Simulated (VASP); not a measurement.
Here is a VASP 6.6.1 calculation.

File POSCAR:

```
Mg2SO
1.0
    3.7987360245      0.0000000000      0.0000000000
   -1.8993680123      3.2898018995      0.0000000000
    0.0000000000      0.0000000000      6.2031274695
O S Mg
1 1 2
Direct
    0.6666666667      0.3333333333     -0.0067379001
    0.3333333333      0.6666666667      0.5027093203
    0.6666666667      0.3333333333      0.6692439478
    0.3333333333      0.6666666667      0.0847846321
```

File INCAR.step1:

```
SYSTEM = Mg2SO
  PREC = Accurate
  ENCUT = 520
  ISMEAR = 0
  SIGMA = 0.01
  LREAL = .FALSE.
  LASPH = .TRUE.
  NELM = 60
  NBANDS = 16
  GGA = PE
  ALGO = Normal
  EDIFF = 1E-4
  LWAVE = .TRUE.
  LCHARG = .FALSE.
```

Contents of INCAR.step2:

```
SYSTEM = Mg2SO
  PREC = Accurate
  ENCUT = 520
  EDIFF = 1E-7
  ISMEAR = 0
  SIGMA = 0.01
  LREAL = .FALSE.
  LASPH = .TRUE.
  NELM = 60
  ALGO = Normal
  ISIF = 2
  LWAVE = .FALSE.
  LCHARG = .FALSE.
  METAGGA = R2SCAN
  LMIXTAU = .TRUE.
  NBANDS = 16
  ISTART = 1
```

KPOINTS

```
Automatic mesh
0
G
  12 12 4
  0 0 0
```

Potentials or basis: VASP PAW PBE potentials, release 64 (O, S, Mg).

The run is started by

```bash
$ cat potpaw_PBE.64/O/POTCAR potpaw_PBE.64/S/POTCAR potpaw_PBE.64/Mg/POTCAR > POTCAR
$ cp INCAR.step1 INCAR
$ mpirun -np 1 vasp_std > vasp.out
$ cp INCAR.step2 INCAR
$ mpirun -np 1 vasp_std > vasp.out
```

(1) Estimate the pressure.

(2) Estimate the largest force.

(3) Estimate the band gap on the k mesh.

Answers

(1) -8.5 GPa.

(2) 0.008 eV/Å.

(3) 1.87 eV, direct.

Caveat: the PAW data sets were made with another functional, which shifts forces and pressure a little.

Timing: the r2SCAN single point behind this (4 atoms in its input) took 3.8 min of wall time on one MPI rank of Intel Xeon Platinum 8488C (Sapphire Rapids). The host was shared, so the time is rough.
